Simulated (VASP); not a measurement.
Method: PBE GGA, VASP's PBE PAW potentials (set 64) (plane waves; VASP).

Input for VASP

**KPOINTS**
```
Automatic mesh
0
Gamma
13 13 13
0 0 0
```

### INCAR
```
! general
SYSTEM  = TiN
PREC    = Accurate
ENCUT   = 480
LREAL   = .FALSE.
LASPH   = .TRUE.

! electronic loop
EDIFF   = 1E-6
NELM    = 100
ALGO    = Normal
LMAXMIX = 4

! smearing
ISMEAR  = 1
SIGMA   = 0.1

! functional
GGA     = PE

! ions
IBRION  = 2
NSW     = 60
ISIF    = 3
EDIFFG  = -0.01

! output
LWAVE   = .FALSE.
LCHARG  = .FALSE.
```

### POSCAR
```
TiN
1
    0.0000000000     2.1200000000     2.1200000000
    2.1200000000     0.0000000000     2.1200000000
    2.1200000000     2.1200000000     0.0000000000
Ti N
1 1
Direct
  0.0000000000   0.0000000000   0.0000000000
  0.5000000000   0.5000000000   0.5000000000
```

POTCAR, in this order: Ti N (PBE.64 set). Program: vasp_std.

The resulting files:

OSZICAR:
```
       N       E                     dE             d eps       ncg     rms          rms(c)
DAV:   1     0.341399738397E+02    0.34140E+02   -0.42067E+03  1376   0.970E+02
DAV:   2    -0.209983974063E+02   -0.55138E+02   -0.53666E+02  1704   0.173E+02
DAV:   3    -0.245516209826E+02   -0.35532E+01   -0.35448E+01  1464   0.562E+01
DAV:   4    -0.246429618643E+02   -0.91341E-01   -0.91322E-01  2080   0.837E+00
DAV:   5    -0.246434732995E+02   -0.51144E-03   -0.51145E-03  1688   0.435E-01    0.252E+01
DAV:   6    -0.199675705038E+02    0.46759E+01   -0.47949E+01  1536   0.577E+01    0.903E+00
DAV:   7    -0.195408329298E+02    0.42674E+00   -0.49232E+00  1528   0.200E+01    0.721E+00
DAV:   8    -0.195056439824E+02    0.35189E-01   -0.15357E+00  1480   0.145E+01    0.328E+00
DAV:   9    -0.194493222397E+02    0.56322E-01   -0.36130E-01  1472   0.651E+00    0.274E-01
DAV:  10    -0.194490062934E+02    0.31595E-03   -0.66717E-03  1376   0.834E-01    0.190E-01
DAV:  11    -0.194488206342E+02    0.18566E-03   -0.11737E-03  1384   0.454E-01    0.474E-02
DAV:  12    -0.194487787819E+02    0.41852E-04   -0.34909E-04  1600   0.145E-01    0.275E-02
DAV:  13    -0.194487715273E+02    0.72545E-05   -0.79571E-06  1424   0.322E-02    0.712E-03
DAV:  14    -0.194487710666E+02    0.46071E-06   -0.85135E-07   752   0.124E-02
   1 F= -.19448771E+02 E0= -.19448573E+02  d E =-.194488E+02
       N       E                     dE             d eps       ncg     rms          rms(c)
DAV:   1    -0.194635697496E+02   -0.14798E-01   -0.44551E-01  1352   0.713E+00    0.150E+00
DAV:   2    -0.194511261457E+02    0.12444E-01   -0.21906E-01  1800   0.392E+00    0.112E+00
DAV:   3    -0.194464422424E+02    0.46839E-02   -0.38766E-02  1792   0.193E+00    0.519E-01
DAV:   4    -0.194459198989E+02    0.52234E-03   -0.14083E-03  1376   0.368E-01    0.854E-02
DAV:   5    -0.194459017854E+02    0.18114E-04   -0.56825E-05  1512   0.656E-02    0.231E-02
DAV:   6    -0.194458977489E+02    0.40365E-05   -0.27026E-05  1368   0.385E-02    0.465E-03
DAV:   7    -0.194458976865E+02    0.62410E-07   -0.17334E-06   672   0.121E-02
   2 F= -.19445898E+02 E0= -.19445713E+02  d E =0.287338E-02
       N       E                     dE             d eps       ncg     rms          rms(c)
DAV:   1    -0.194572924336E+02   -0.11395E-01   -0.17394E-01  1352   0.448E+00    0.930E-01
DAV:   2    -0.194524501185E+02    0.48423E-02   -0.84243E-02  1808   0.245E+00    0.692E-01
DAV:   3    -0.194506758212E+02    0.17743E-02   -0.13809E-02  1792   0.118E+00    0.321E-01
DAV:   4    -0.194504873147E+02    0.18851E-03   -0.51930E-04  1376   0.239E-01    0.462E-02
DAV:   5    -0.194504847932E+02    0.25216E-05   -0.34695E-05  1480   0.488E-02    0.150E-02
DAV:   6    -0.194504836935E+02    0.10996E-05   -0.11643E-05  1352   0.249E-02    0.269E-03
DAV:   7    -0.194504836535E+02    0.40042E-07   -0.46650E-07   672   0.672E-03
   3 F= -.19450484E+02 E0= -.19450291E+02  d E =-.171259E-02
```

OUTCAR:
```
------------------------ aborting loop because EDIFF is reached ----------------------------------------
  FORCE on cell =-STRESS in cart. coord.  units (eV):
  Direction    XX          YY          ZZ          XY          YZ          ZX
  --------------------------------------------------------------------------------------
  Total        0.0015205      0.0015205      0.0015205     -0.0000000      0.0000000      0.0000000
  in kB        0.1266044      0.1266044      0.1266044     -0.0000000      0.0000000      0.0000000
  external PRESSURE =       0.1266044 kB  Pullay stress =       0.0000000 kB
  volume of cell :       19.24
      direct lattice vectors                 reciprocal lattice vectors
     0.000000000  2.126883407  2.126883407    -0.235085759  0.235085759  0.235085759
     2.126883407  0.000000000  2.126883407     0.235085759 -0.235085759  0.235085759
     2.126883407  2.126883407  0.000000000     0.235085759  0.235085759 -0.235085759
 POSITION                                       TOTAL-FORCE (eV/Angst)
 -----------------------------------------------------------------------------------
      0.00000      0.00000      0.00000        -0.000000      0.000000      0.000000
      2.12688      2.12688      2.12688         0.000000     -0.000000     -0.000000
 -----------------------------------------------------------------------------------
    total drift:                               -0.000000     -0.000000      0.000000
  FREE ENERGIE OF THE ION-ELECTRON SYSTEM (eV)
  ---------------------------------------------------
  free  energy   TOTEN  =       -19.4504836535 eV

  energy  without entropy=      -19.4499048932  energy(sigma->0) =      -19.45029073

 reached required accuracy - stopping structural energy minimisation
```
(Selected blocks of OUTCAR.)

File CONTCAR:
```
TiN
   1.00000000000000
     0.0000000000000000    2.1268834069797062    2.1268834069797062
     2.1268834069797062    0.0000000000000000    2.1268834069797062
     2.1268834069797062    2.1268834069797062    0.0000000000000000
  Ti              N
     1     1
Direct
     0.0000000000000000    0.0000000000000000    0.0000000000000000
     0.5000000000000000    0.5000000000000000    0.5000000000000000
```

The compound is TiN in the rock salt structure. This run relaxes it. Symmetry was kept, so distortions that lower it aren't found. The electron count is odd and the run is not spin-polarised, which forces a metal.
